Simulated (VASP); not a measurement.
Level of theory: vdW-DF-cx, VASP's PBE PAW potentials (set 64) (plane waves; VASP 6.6.1).

Input for VASP

### INCAR
```
LWAVE = .False.
EDIFFG = -0.02
LREAL = .False.   ! projection in real space or not
LCHARG = .False.
LORBIT = 10
SYSTEM = MnSb
IBRION = 2   ! conjugate gradients
LUSE_VDW = .True.
SIGMA = 0.1
ISMEAR = 1   ! Methfessel-Paxton
ISIF = 3
NSW = 60   ! most ionic steps
LMAXMIX = 4   ! l cut-off of mixed one-centre charges
EDIFF = 1E-6   ! SCF stop (eV)
ALGO = Normal   ! blocked Davidson
NELM = 100   ! most electronic steps
PREC = Accurate
GGA = CX
MAGMOM = 3.6 3.6 0.0 0.0
ENCUT = 520   ! plane-wave cut-off (eV)
AGGAC = 0.0
LASPH = .True.   ! aspherical one-centre terms
ISPIN = 2
```

File KPOINTS:
```
Automatic mesh
0
Gamma
8 8 5
0 0 0
```

POSCAR:
```
MnSb
1
    1.9907004547    -3.4479944037    -0.0000000000
    1.9907004547     3.4479944037     0.0000000000
    0.0000000000     0.0000000000     5.5310968142
Mn Sb
2 2
Direct
  0.0000000000   0.0000000000   0.5000000000
  0.0000000000   0.0000000000   0.0000000000
  0.3333330000   0.6666670000   0.2500000000
  0.6666670000   0.3333330000   0.7500000000
```

POTCAR, in this order: Mn_pv Sb (PBE.64 set). Program: vasp_std.

The moments were started parallel, and other spin orders were not tried in this run. Unless said otherwise, spin-orbit coupling is left out, though it shifts the bands of the heavy elements here.

Question: Estimate the energy per atom (σ→0), cell moment, volume per atom, band gap (on the k-mesh).

Answer: 
```json
{
  "energy per atom (σ→0)": "-4.211 eV/atom",
  "cell_moment": "5.64 μB",
  "band gap (on the k-mesh)": "none (metal, semimetal or under 0.01 eV)",
  "volume_per_atom": "18.94 Å^3/atom"
}
```

**OSZICAR**
```
...
DAV:   3    -0.168444495469E+02    0.32240E-01   -0.86011E-02  3300   0.335E+00    0.296E-01
DAV:   4    -0.168438688936E+02    0.58065E-03   -0.45434E-03  3240   0.356E-01    0.186E-01
DAV:   5    -0.168435871051E+02    0.28179E-03   -0.92673E-04  3430   0.280E-01    0.551E-02
DAV:   6    -0.168435840091E+02    0.30960E-05   -0.60332E-05  3278   0.597E-02    0.264E-02
DAV:   7    -0.168435866174E+02   -0.26082E-05   -0.77755E-06  3318   0.221E-02    0.102E-02
DAV:   8    -0.168435877521E+02   -0.11347E-05   -0.57331E-07  1622   0.674E-03    0.372E-03
DAV:   9    -0.168435880479E+02   -0.29584E-06   -0.12510E-07  1594   0.324E-03
   4 F= -.16843588E+02 E0= -.16843940E+02  d E =-.549020E-03  mag=     5.6438
```

The compound is MnSb in the NiAs type structure. This run relaxes it. Symmetry was kept, so distortions that lower it aren't found. The start is the result of an earlier pass.
